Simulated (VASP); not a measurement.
Output of a VASP run:

OUTCAR:
```
 ion  position               nearest neighbor table
   1  0.000  0.000  0.000-   7 2.40   6 2.40   8 2.40   5 2.40
   2  0.750  0.250  0.500-   6 2.40   5 2.40   7 2.40   8 2.40
   3  0.500  0.500  0.000-   8 2.28   6 2.28   7 2.28   5 2.28
   4  0.250  0.750  0.500-   5 2.28   6 2.28   7 2.28   8 2.28
   5  0.875  0.856  0.481-   4 2.28   3 2.28   2 2.40   1 2.40
   6  0.144  0.625  0.019-   3 2.28   4 2.28   1 2.40   2 2.40
   7  0.375  0.394  0.519-   3 2.28   4 2.28   2 2.40   1 2.40
   8  0.606  0.125  0.981-   3 2.28   4 2.28   1 2.40   2 2.40
  LATTYP: Found a body centered tetragonal cell.
 ALAT       =     5.4588600000
 C/A-ratio  =     1.9333333333
 Subroutine PRICEL returns:
 Original cell was already a primitive cell.
 Subroutine GETGRP returns: Found  8 space group operations
The static configuration has the point symmetry S_4 .
 The point group associated with its full space group is D_2d.
The dynamic configuration has the point symmetry S_4 .
 Subroutine INISYM returns: Found  8 space group operations
 Subroutine IBZKPT returns following result:
 Found     40 irreducible k-points:

 Following reciprocal coordinates:
            Coordinates               Weight
  0.000000  0.000000  0.000000      1.000000
  0.142857 -0.000000  0.000000      8.000000
  0.285714  0.000000  0.000000      8.000000
  0.428571 -0.000000  0.000000      8.000000
  0.142857  0.142857  0.000000      8.000000
  0.285714  0.142857 -0.000000     16.000000
  0.428571  0.142857 -0.000000     16.000000
 -0.428571  0.142857 -0.000000     16.000000
 -0.285714  0.142857  0.000000     16.000000
 -0.142857  0.142857  0.000000      4.000000
  0.285714  0.285714 -0.000000      8.000000
  0.428571  0.285714 -0.000000     16.000000
 -0.428571  0.285714  0.000000     16.000000
 -0.285714  0.285714  0.000000      4.000000
  0.428571  0.428571  0.000000      8.000000
 -0.428571  0.428571  0.000000      4.000000
  0.142857  0.142857  0.142857      8.000000
  0.285714  0.142857  0.142857     16.000000
 -0.142857  0.142857  0.142857      4.000000
  0.285714  0.285714  0.142857      8.000000
  0.428571  0.285714  0.142857      8.000000
 -0.285714  0.285714  0.142857      8.000000
 -0.142857  0.285714  0.142857      8.000000
 -0.428571  0.428571  0.142857      8.000000
 -0.285714  0.428571  0.142857     16.000000
 -0.142857  0.428571  0.142857      8.000000
 -0.428571 -0.428571  0.142857      8.000000
 -0.285714 -0.428571  0.142857     16.000000
 -0.142857 -0.428571  0.142857      8.000000
 -0.285714 -0.285714  0.142857      8.000000
 -0.142857 -0.285714  0.142857      8.000000
 -0.142857 -0.142857  0.142857      2.000000
 -0.285714  0.285714  0.285714      4.000000
 -0.428571  0.428571  0.285714      8.000000
 -0.285714  0.428571  0.285714      8.000000
 -0.428571 -0.428571  0.285714      8.000000
 -0.285714 -0.428571  0.285714      8.000000
 -0.285714 -0.285714  0.285714      2.000000
 -0.428571  0.428571  0.428571      4.000000
 -0.428571 -0.428571  0.428571      2.000000
   k-points           NKPTS =     40   k-points in BZ     NKDIM =     40   number of bands    NBANDS=     31
   number of dos      NEDOS =    301   number of ions     NIONS =      8
   total plane-waves  NPLWV =  64000
   dimension x,y,z NGX =    40 NGY =   40 NGZ =   40
   dimension x,y,z NGXF=    80 NGYF=   80 NGZF=   80
   ions per type =               2   2   4
   PREC   = accura    normal or accurate (medium, high low for compatibility)
   ISTART =      0    job   : 0-new  1-cont  2-samecut
   ICHARG =      2    charge: 1-file 2-atom 10-const
   ISPIN  =      1    spin polarized calculation?
   LNONCOLLINEAR =      F non collinear calculations
   LSORBIT =      F    spin-orbit coupling
   INIWAV =      1    electr: 0-lowe 1-rand  2-diag
   ENCUT  =  300.0 eV  22.05 Ry    4.70 a.u.   9.23  9.23  9.23*2*pi/ulx,y,z
   NELM   =    100;   NELMIN=  2; NELMDL= -5     # of ELM steps
   EDIFF  = 0.1E-05   stopping-criterion for ELM
...
```

OSZICAR:
```
       N       E                     dE             d eps       ncg     rms          rms(c)
DAV:   1     0.236288872100E+03    0.23629E+03   -0.16772E+04  2480   0.113E+03
DAV:   2    -0.172323519493E+02   -0.25352E+03   -0.24748E+03  2740   0.275E+02
DAV:   3    -0.379404480798E+02   -0.20708E+02   -0.20610E+02  2998   0.861E+01
DAV:   4    -0.384178325546E+02   -0.47738E+00   -0.47634E+00  2921   0.137E+01
DAV:   5    -0.384306533015E+02   -0.12821E-01   -0.12817E-01  3141   0.212E+00    0.114E+01
DAV:   6    -0.372267005951E+02    0.12040E+01   -0.35554E+00  3455   0.470E+01    0.776E+00
DAV:   7    -0.371903093279E+02    0.36391E-01   -0.27449E+00  2830   0.909E+00    0.339E+00
DAV:   8    -0.371780416935E+02    0.12268E-01   -0.66710E-02  3497   0.213E+00    0.139E+00
DAV:   9    -0.371760614803E+02    0.19802E-02   -0.30005E-02  3442   0.208E+00    0.206E-01
DAV:  10    -0.371759337623E+02    0.12772E-03   -0.28295E-03  3543   0.830E-01    0.137E-01
DAV:  11    -0.371762092216E+02   -0.27546E-03   -0.89637E-04  2949   0.161E-01    0.582E-02
DAV:  12    -0.371762390240E+02   -0.29802E-04   -0.35330E-05  2987   0.404E-02    0.269E-02
DAV:  13    -0.371762533147E+02   -0.14291E-04   -0.50412E-05  3699   0.744E-02    0.814E-03
DAV:  14    -0.371762527832E+02    0.53153E-06   -0.12027E-05  3310   0.492E-02    0.473E-03
DAV:  15    -0.371762533748E+02   -0.59163E-06   -0.21827E-06  2142   0.941E-03
   1 F= -.37176253E+02 E0= -.37176253E+02  d E =-.858441E-20
```

**OUTCAR**
```
------------------------ aborting loop because EDIFF is reached ----------------------------------------
  FORCE on cell =-STRESS in cart. coord.  units (eV):
  Direction    XX          YY          ZZ          XY          YZ          ZX
  --------------------------------------------------------------------------------------
  Total       -1.5113343     -1.5113343     -1.1625902      0.0000000      0.0000000      0.0000000
  in kB      -15.3988575    -15.3988575    -11.8455332      0.0000000      0.0000000      0.0000000
  external PRESSURE =     -14.2144161 kB  Pullay stress =       0.0000000 kB
  volume of cell :      157.25
      direct lattice vectors                 reciprocal lattice vectors
    -2.729430000  2.729430000  5.276898000     0.000000000  0.183188431  0.094752637
     2.729430000 -2.729430000  5.276898000     0.183188431  0.000000000  0.094752637
     2.729430000  2.729430000 -5.276898000     0.183188431  0.183188431  0.000000000
 POSITION                                       TOTAL-FORCE (eV/Angst)
 -----------------------------------------------------------------------------------
      0.00000      0.00000      0.00000        -0.000000      0.000000     -0.000000
      0.00000      2.72943      2.63845        -0.000000      0.000000     -0.000000
      0.00000      0.00000      5.27690        -0.000000      0.000000      0.000000
      2.72943      0.00000      2.63845        -0.000000      0.000000     -0.000000
      1.26100      1.36471      6.59612         0.045823      0.000000      0.000000
      1.36472     -1.26100      3.95767        -0.000000     -0.045823     -0.000000
      1.46843      1.36471      1.31922        -0.045823      0.000000     -0.000000
      1.36471      3.99043     -1.31922        -0.000000      0.045823      0.000000
 -----------------------------------------------------------------------------------
    total drift:                               -0.000059     -0.000059     -0.000063
  FREE ENERGIE OF THE ION-ELECTRON SYSTEM (eV)
  ---------------------------------------------------
  free  energy   TOTEN  =       -37.1762533748 eV

  energy  without entropy=      -37.1762533748  energy(sigma->0) =      -37.17625337
```
(Selected blocks of OUTCAR.)

POSCAR:
```
ZnSiP2
1
   -2.7294300000     2.7294300000     5.2768980000
    2.7294300000    -2.7294300000     5.2768980000
    2.7294300000     2.7294300000    -5.2768980000
Zn Si P
2 2 4
Direct
  0.0000000000   0.0000000000   0.0000000000
  0.7500000000   0.2500000000   0.5000000000
  0.5000000000   0.5000000000   0.0000000000
  0.2500000000   0.7500000000   0.5000000000
  0.8750000000   0.8560000000   0.4810000000
  0.1440000000   0.6250000000   0.0190000000
  0.3750000000   0.3940000000   0.5190000000
  0.6060000000   0.1250000000   0.9810000000
```

**Question.** Write an INCAR and KPOINTS that could have produced this output.

**Answer.** This is not unique; one that fits is the input of the run itself, PBE GGA, plane waves, VASP's PBE PAW potentials (set 64).

### KPOINTS
```
Automatic mesh
0
Gamma
7 7 7
0 0 0
```

INCAR:
```
SYSTEM = ZnSiP2
PREC = Accurate
ENCUT = 300
EDIFF = 1E-6
NELM = 100
ALGO = Normal
LREAL = .FALSE.
LASPH = .TRUE.
ISMEAR = 0
SIGMA = 0.02
GGA = PE
LMAXMIX = 4
LWAVE = .FALSE.
LCHARG = .FALSE.
ISIF = 2
```

POTCAR, in this order: Zn Si P (PBE.64 set). Program: vasp_std.

At this cut-off the stress carries a Pulay error, which pulls relaxed volumes low.

The structure is a typed ZnSiP2 crystal. The cell was not relaxed at this level.
